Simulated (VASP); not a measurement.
Method: PBE GGA, VASP's PBE PAW potentials (set 64) (plane waves; VASP 6.6.1).

A VASP calculation is set up with these files.

POSCAR:
```
CdI2
1
    4.2506750000     0.0000000000     0.0000000000
   -2.1253370000     3.6811920000     0.0000000000
    0.0000000000     0.0000000000    21.4442950000
Cd I
1 2
Direct
  0.0000000000   0.0000000000   0.5000020000
  0.3333330000   0.6666670000   0.5803080000
  0.6666670000   0.3333330000   0.4196920000
```

**KPOINTS**
```
Automatic mesh
0
Gamma
7 7 1
0 0 0
```

### INCAR
```
SYSTEM=CdI2
PREC=Accurate; ENCUT=300; LREAL=F
LASPH=T
EDIFF=1E-6; NELM=100; ALGO=Normal
LMAXMIX=4
ISMEAR=0; SIGMA=0.2
GGA=PE
ISIF=2
LWAVE=F; LCHARG=F
DIPOL=0.5 0.5 0.5
LDIPOL=T; IDIPOL=3
```

POTCAR, in this order: Cd I (PBE.64 set). Program: vasp_std.

The run wrote:

**OSZICAR**
```
       N       E                     dE             d eps       ncg     rms          rms(c)
DAV:   1     0.179428511742E+03    0.17943E+03   -0.67756E+03   272   0.718E+02
DAV:   2     0.105281671038E+02   -0.16890E+03   -0.16658E+03   363   0.195E+02
DAV:   3    -0.543054258743E+01   -0.15959E+02   -0.15931E+02   292   0.760E+01
DAV:   4    -0.586400363851E+01   -0.43346E+00   -0.43340E+00   456   0.124E+01
DAV:   5    -0.586564470155E+01   -0.16411E-02   -0.16411E-02   356   0.777E-01    0.666E+00
DAV:   6    -0.554968992391E+01    0.31595E+00   -0.72383E-01   314   0.828E+00    0.555E+00
DAV:   7    -0.553038054318E+01    0.19309E-01   -0.38869E-01   358   0.398E+00    0.952E-01
DAV:   8    -0.552026099146E+01    0.10120E-01   -0.73177E-02   338   0.270E+00    0.572E-01
DAV:   9    -0.552017646148E+01    0.84530E-04   -0.31765E-03   334   0.381E-01    0.308E-01
DAV:  10    -0.552033679603E+01   -0.16033E-03   -0.56531E-04   341   0.209E-01    0.106E-01
DAV:  11    -0.552041262843E+01   -0.75832E-04   -0.12586E-04   358   0.848E-02    0.337E-02
DAV:  12    -0.552057762314E+01   -0.16499E-03   -0.52111E-05   330   0.438E-02    0.204E-02
DAV:  13    -0.552064130005E+01   -0.63677E-04   -0.43994E-06   326   0.121E-02    0.958E-03
DAV:  14    -0.552077974015E+01   -0.13844E-03   -0.19340E-05   338   0.157E-02    0.644E-03
DAV:  15    -0.552080656123E+01   -0.26821E-04   -0.10163E-06   318   0.398E-03    0.272E-03
DAV:  16    -0.552086454545E+01   -0.57984E-04   -0.77143E-06   295   0.996E-03    0.350E-03
DAV:  17    -0.552087286509E+01   -0.83196E-05   -0.39370E-07   310   0.248E-03    0.218E-03
DAV:  18    -0.552087788309E+01   -0.50180E-05   -0.22826E-07   274   0.204E-03    0.767E-04
DAV:  19    -0.552087929337E+01   -0.14103E-05   -0.38128E-08   275   0.852E-04    0.911E-04
DAV:  20    -0.552088003579E+01   -0.74242E-06   -0.19439E-08   265   0.585E-04
   1 F= -.55208800E+01 E0= -.55208800E+01  d E =-.648853E-11
```

**OUTCAR**
```
------------------------ aborting loop because EDIFF is reached ----------------------------------------
  FORCE on cell =-STRESS in cart. coord.  units (eV):
  Direction    XX          YY          ZZ          XY          YZ          ZX
  --------------------------------------------------------------------------------------
  Total        0.9553340      0.9553337      0.5671855      0.0000001      0.0000000      0.0000000
  in kB        4.5614998      4.5614985      2.7081800      0.0000006      0.0000000      0.0000000
  external PRESSURE =       3.9437261 kB  Pullay stress =       0.0000000 kB
  volume of cell :      335.55
      direct lattice vectors                 reciprocal lattice vectors
     4.250675000  0.000000000  0.000000000     0.235256753  0.135825538  0.000000000
    -2.125337000  3.681192000  0.000000000     0.000000000  0.271651139  0.000000000
     0.000000000  0.000000000 21.444295000     0.000000000  0.000000000  0.046632449
  FREE ENERGIE OF THE ION-ELECTRON SYSTEM (eV)
  ---------------------------------------------------
  free  energy   TOTEN  =        -5.5208800358 eV

  energy  without entropy=       -5.5208800358  energy(sigma->0) =       -5.52088004
```
(Selected blocks of OUTCAR.)

At this cut-off the stress carries a Pulay error, which pulls relaxed volumes low. The cell holds a wide vacuum, so values per volume refer to the whole cell.

The cell is a sheet with vacuum, built from a database entry that may be metastable or hypothetical.
